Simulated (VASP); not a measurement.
Wanted: the native input for a VASP 6.6.1 run.

| Quantity | Value |
| --- | --- |
| Task | band structure |
| Functional | r2SCAN |
| Potentials or basis | VASP PAW PBE potentials, release 64 (W_sv, S, Se) |
| Cutoff | 520 eV |
| k mesh | 12 × 12 × 1 |
| Occupations | gaussian, width 0.03 eV |
| Spin | no spin polarisation |
| Dipole correction | yes |
| Further INCAR settings | ALGO = All; EDIFF = 1e-07; NBANDS = 20 |

The structure of WSeS lies in POSCAR:

```
WSeS                                    
1.0
    3.2228392444      0.0000000000      0.0000000000
   -1.6114196222      2.7910606601      0.0000000000
    0.0000000000      0.0000000000     21.3211447300
  W               S               Se            
     1     1     1
Direct
     0.0000000000000000    0.0000000000000000    0.5027952916379235
     0.3333333300000021    0.6666666699999979    0.5751123372098235
     0.3333333300000021    0.6666666699999979    0.4220923711522531
```

The cell was built by a generator and needn't be a form met in nature.

These files were run (other wordings do the same):

INCAR

```
SYSTEM = WSeS
PREC = Accurate
ENCUT = 520
EDIFF = 1E-7
ISMEAR = 0
SIGMA = 0.03
LREAL = .False.
LASPH = .True.
NELM = 120
ALGO = All
ISIF = 2
LWAVE = .False.
LCHARG = .False.
LMAXMIX = 4
LDIPOL = .True.
IDIPOL = 3
DIPOL = 0.5 0.5 0.500
METAGGA = R2SCAN
LMIXTAU = .True.
NBANDS = 20
LVHAR = .True.
LVACPOTAV = .True.
AMIN = 0.01
```

KPOINTS

```
Automatic mesh
0
Gamma
  12 12 1
  0 0 0
```

KPOINTS_OPT

```
explicit points
67
Reciprocal
 0.0000000000  0.0000000000  0.0000000000 1
 0.0357142900  0.0000000000  0.0000000000 1
 0.0714285700  0.0000000000  0.0000000000 1
 0.1071428600  0.0000000000  0.0000000000 1
 0.1428571400  0.0000000000  0.0000000000 1
 0.1785714300  0.0000000000  0.0000000000 1
 0.2142857100  0.0000000000  0.0000000000 1
 0.2500000000  0.0000000000  0.0000000000 1
 0.2857142900  0.0000000000  0.0000000000 1
 0.3214285700  0.0000000000  0.0000000000 1
 0.3571428600  0.0000000000  0.0000000000 1
 0.3928571400  0.0000000000  0.0000000000 1
 0.4285714300  0.0000000000  0.0000000000 1
 0.4642857100  0.0000000000  0.0000000000 1
 0.5000000000  0.0000000000  0.0000000000 1
 0.4791666700  0.0416666700  0.0000000000 1
 0.4583333300  0.0833333300  0.0000000000 1
 0.4375000000  0.1250000000  0.0000000000 1
 0.4166666700  0.1666666700  0.0000000000 1
 0.3958333300  0.2083333300  0.0000000000 1
 0.3750000000  0.2500000000  0.0000000000 1
 0.3541666700  0.2916666700  0.0000000000 1
 0.3333333300  0.3333333300  0.0000000000 1
 0.3137254900  0.3137254900  0.0000000000 1
 0.2941176500  0.2941176500  0.0000000000 1
 0.2745098000  0.2745098000  0.0000000000 1
 0.2549019600  0.2549019600  0.0000000000 1
 0.2352941200  0.2352941200  0.0000000000 1
 0.2156862700  0.2156862700  0.0000000000 1
 0.1960784300  0.1960784300  0.0000000000 1
 0.1764705900  0.1764705900  0.0000000000 1
 0.1568627500  0.1568627500  0.0000000000 1
 0.1372549000  0.1372549000  0.0000000000 1
 0.1176470600  0.1176470600  0.0000000000 1
 0.0980392200  0.0980392200  0.0000000000 1
 0.0784313700  0.0784313700  0.0000000000 1
 0.0588235300  0.0588235300  0.0000000000 1
 0.0392156900  0.0392156900  0.0000000000 1
 0.0196078400  0.0196078400  0.0000000000 1
 0.0000000000  0.0000000000  0.0000000000 1
 0.0000000000  0.0000000000  0.0000000000 1
 0.0067562500 -0.0033781300  0.0000000000 1
-0.0067562500  0.0033781300  0.0000000000 1
 0.0197057400 -0.0098528700  0.0000000000 1
-0.0197057400  0.0098528700  0.0000000000 1
 0.0000000000  0.0058510900  0.0000000000 1
 0.0000000000 -0.0058510900  0.0000000000 1
 0.0000000000  0.0170656700  0.0000000000 1
 0.0000000000 -0.0170656700  0.0000000000 1
 0.5000000000  0.0000000000  0.0000000000 1
 0.5067562500 -0.0033781300  0.0000000000 1
 0.4932437500  0.0033781300  0.0000000000 1
 0.5197057400 -0.0098528700  0.0000000000 1
 0.4802942600  0.0098528700  0.0000000000 1
 0.5000000000  0.0058510900  0.0000000000 1
 0.5000000000 -0.0058510900  0.0000000000 1
 0.5000000000  0.0170656700  0.0000000000 1
 0.5000000000 -0.0170656700  0.0000000000 1
 0.3333333300  0.3333333300  0.0000000000 1
 0.3400895800  0.3299552000  0.0000000000 1
 0.3265770800  0.3367114600  0.0000000000 1
 0.3530390700  0.3234804600  0.0000000000 1
 0.3136275900  0.3431862000  0.0000000000 1
 0.3333333300  0.3391844200  0.0000000000 1
 0.3333333300  0.3274822400  0.0000000000 1
 0.3333333300  0.3503990000  0.0000000000 1
 0.3333333300  0.3162676600  0.0000000000 1
```

Potentials or basis: VASP PAW PBE potentials, release 64 (W_sv, S, Se).

Run with:

```bash
$ cat potpaw_PBE.64/W_sv/POTCAR potpaw_PBE.64/S/POTCAR potpaw_PBE.64/Se/POTCAR > POTCAR
$ mpirun -np 1 vasp_std > vasp.out
```

Results of the run:

```yaml
Largest_force: 0.263 eV/Å
Band_gap_on_the_k_mesh: 1.93 eV, direct
Band_gap_along_the_path: 1.93 eV, direct
Ionisation_potential_of_the_upper_face: 5.94 eV
```

Caveat: the PAW data sets were made with another functional, which shifts forces and pressure a little; spin-orbit coupling is left out, which moves the levels of the heavy elements.

Run time: 6.4 min on 1 thread of Intel(R) Xeon(R) 6975P-C (Granite Rapids) (shared host), peak memory 0.46 GiB.
